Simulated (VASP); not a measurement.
# SnH₂ClO₂F: constrained RPA: how the levels kept from screening move one pair's Coulomb integrals

SnH₂ClO₂F, molecule in box, 7 atoms in the cell. PBE, constrained RPA for the effective Coulomb interaction; PAW potentials O_GW, Sn_d_GW, F_GW, Cl_GW, H_GW (PBE set).

Room added around the molecule (Å): 8; Target states: HOMO and LUMO; Empty bands asked for: 431; Cutoff of the response function (eV): 80.

## Input

INCAR.step1:
```
ENCUT = 490
PREC = Accurate
ISMEAR = -1
SIGMA = 0.02
LASPH = T
EDIFF = 1E-7
GGA = PE
ALGO = Normal
NELM = 150
LWAVE = T
LCHARG = F
```

INCAR.step2, as INCAR.step1 but for:
```
- NELM = 150
+ NELM = 40
+ NELMIN = 12
+ NBANDS = 452
+ LOPTICS = T
```

INCAR.step3:
```
ENCUT = 490
PREC = Accurate
ISMEAR = -1
SIGMA = 0.02
LASPH = T
GGA = PE
ALGO = CRPA
NBANDS = 452
ENCUTGW = 80
PRECFOCK = Fast
LOCALIZED_BASIS = BLOCH
LWAVE = F
LCHARG = F
NTARGET_STATES = 21 22
```

INCAR.step4, as INCAR.step3 but for:
```
+ NCRPA_BANDS = 21 22
```

INCAR.step5 to INCAR.step6 change the same tag again: NCRPA_BANDS = 20 21 22 23 24, 19 20 21 22 23 24.

KPOINTS:
```
k-points
0
Gamma
  1 1 1
```

POSCAR:
```
SnH2ClO2F
1.0
   11.8500000000      0.0000000000      0.0000000000
    0.0000000000     11.1800000000      0.0000000000
    0.0000000000      0.0000000000     10.8100000000
O Sn F Cl H
2 1 1 1 2
Direct
    0.4135105500      0.4788416800      0.6207169400
    0.6626582300      0.4054248700      0.5568408900
    0.5239240500      0.4673658300      0.4894773400
    0.4624556900      0.3603264700      0.3702451400
    0.5601772200      0.6421422200      0.3883210100
    0.3373417700      0.4676967800      0.5921692900
    0.6501350300      0.3578577800      0.6297548600
```

Commands (each step's output is kept before the next begins):
```
cat potpaw_PBE.64/O_GW/POTCAR potpaw_PBE.64/Sn_d_GW/POTCAR potpaw_PBE.64/F_GW/POTCAR potpaw_PBE.64/Cl_GW/POTCAR potpaw_PBE.64/H_GW/POTCAR > POTCAR
cp INCAR.step1 INCAR
mpirun -np 4 vasp_std > vasp.out
cp INCAR.step2 INCAR
mpirun -np 4 vasp_std > vasp.out
cp INCAR.step3 INCAR
mpirun -np 4 vasp_std > vasp.out
rm WFULL*.tmp
cp INCAR.step4 INCAR
mpirun -np 4 vasp_std > vasp.out
rm WFULL*.tmp
cp INCAR.step5 INCAR
mpirun -np 4 vasp_std > vasp.out
rm WFULL*.tmp
cp INCAR.step6 INCAR
mpirun -np 4 vasp_std > vasp.out
```

## Result

- Smallest screened Coulomb mean in the table (eV): 6.79
- Largest (eV): 6.85

The same integrals with different levels kept from screening:

| Transitions left out of the screening | Number of target states | Screened Coulomb mean (eV) | Screened exchange between states (eV) | Bare exchange between states (eV) |
|---|---|---|---|---|
| nothing | 2 | 6.79 | 0.17 | 0.24 |
| HOMO and LUMO (bands 21 to 22) | 2 | 6.79 | 0.17 | 0.24 |
| HOMO-1 to LUMO+2 (bands 20 to 24) | 2 | 6.82 | 0.18 | 0.24 |
| HOMO-2 to LUMO+2 (bands 19 to 24) | 2 | 6.85 | 0.18 | 0.24 |

Target levels:

| Band | Energy (eV) | Occupation |
|---|---|---|
| 21 | -7.57 | 1.00 |
| 22 | -2.99 | 0.00 |

Limits: another level lies only 0.07 eV from the targets, so small changes of the settings can swap it in.

VASP 6.6.1 took 312 s on 4 cores (Intel Xeon 6975P-C (Granite Rapids)), a shared host.
